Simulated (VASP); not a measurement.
Method: PBEsol GGA, VASP's PBE PAW potentials (set 64) (plane waves; VASP).

VASP ran on this input.

INCAR:
```
# general
SYSTEM             =ZnSe
PREC               =Accurate
ENCUT              =500
LREAL              =F
LASPH              =T

# electronic loop
EDIFF              =1E-6
NELM               =100
ALGO               =Normal
LMAXMIX            =4

# smearing
ISMEAR             =0
SIGMA              =0.05

# functional
GGA                =PS

# ions
IBRION             =2
NSW                =30
ISIF               =3
EDIFFG             =-0.01

# output
LWAVE              =F
LCHARG             =F

# other
LATTICE_CONSTRAINTS=.FALSE. .FALSE. .TRUE.
```

### POSCAR
```
ZnSe
1
    4.0672058132     0.0000000000     0.0000000000
    0.0000000000     4.0672058132     0.0000000000
    0.0000000000     0.0000000000     5.5080424453
Zn Se
2 2
Direct
  0.0000000000   1.0000000000   1.0000000000
  0.5000000000   0.5000000000   0.5000000000
  0.5000000000   1.0000000000   0.2500000000
  0.0000000000   0.5000000000   0.7500000000
```

KPOINTS:
```
Automatic mesh
0
G
 6 6 4
```

POTCAR, in this order: Zn Se (PBE.64 set). Program: vasp_std.

What VASP printed:

**OSZICAR**
```
       N       E                     dE             d eps       ncg     rms          rms(c)
DAV:   1     0.219254230393E+03    0.21925E+03   -0.17014E+04  1320   0.182E+03
DAV:   2     0.562633080460E+01   -0.21363E+03   -0.20787E+03  1380   0.356E+02
DAV:   3    -0.137792112129E+02   -0.19406E+02   -0.19290E+02  1572   0.108E+02
DAV:   4    -0.141359340609E+02   -0.35672E+00   -0.35644E+00  1476   0.150E+01
DAV:   5    -0.141389800062E+02   -0.30459E-02   -0.30458E-02  1530   0.133E+00    0.686E+00
DAV:   6    -0.135386652836E+02    0.60031E+00   -0.17715E+00  1706   0.392E+01    0.527E+00
DAV:   7    -0.135335680473E+02    0.50972E-02   -0.10017E+00  1356   0.637E+00    0.216E+00
DAV:   8    -0.135285720582E+02    0.49960E-02   -0.28136E-02  1770   0.269E+00    0.699E-01
DAV:   9    -0.135277800521E+02    0.79201E-03   -0.70240E-03  1568   0.170E+00    0.108E-01
DAV:  10    -0.135278136106E+02   -0.33558E-04   -0.63662E-04  1538   0.357E-01    0.621E-02
DAV:  11    -0.135278830829E+02   -0.69472E-04   -0.20090E-04  1632   0.144E-01    0.139E-02
DAV:  12    -0.135278796462E+02    0.34367E-05   -0.70526E-05  1830   0.158E-01    0.460E-03
DAV:  13    -0.135278805486E+02   -0.90240E-06   -0.73124E-06  1442   0.328E-02
   1 F= -.13527881E+02 E0= -.13527881E+02  d E =-.135279E+02
```

**OUTCAR**
```
------------------------ aborting loop because EDIFF is reached ----------------------------------------
  FORCE on cell =-STRESS in cart. coord.  units (eV):
  Direction    XX          YY          ZZ          XY          YZ          ZX
  --------------------------------------------------------------------------------------
  Total       -0.8262442     -0.8262442     -0.0281025      0.0000000      0.0000000      0.0000000
  in kB      -14.5287897    -14.5287897     -0.4941580      0.0000000      0.0000000      0.0000000
  external PRESSURE =      -9.8505791 kB  Pullay stress =       0.0000000 kB
  volume of cell :       91.11
      direct lattice vectors                 reciprocal lattice vectors
     4.067205813  0.000000000  0.000000000     0.245869043  0.000000000  0.000000000
     0.000000000  4.067205813  0.000000000     0.000000000  0.245869043  0.000000000
     0.000000000  0.000000000  5.508042445     0.000000000  0.000000000  0.181552704
  FREE ENERGIE OF THE ION-ELECTRON SYSTEM (eV)
  ---------------------------------------------------
  free  energy   TOTEN  =       -13.5278805486 eV

  energy  without entropy=      -13.5278805486  energy(sigma->0) =      -13.52788055

 reached required accuracy - stopping structural energy minimisation
```
(Selected blocks of OUTCAR.)

The compound is ZnSe in the zinc blende structure. This cell is a film held at an in-plane strain of +2 % and +2 %.
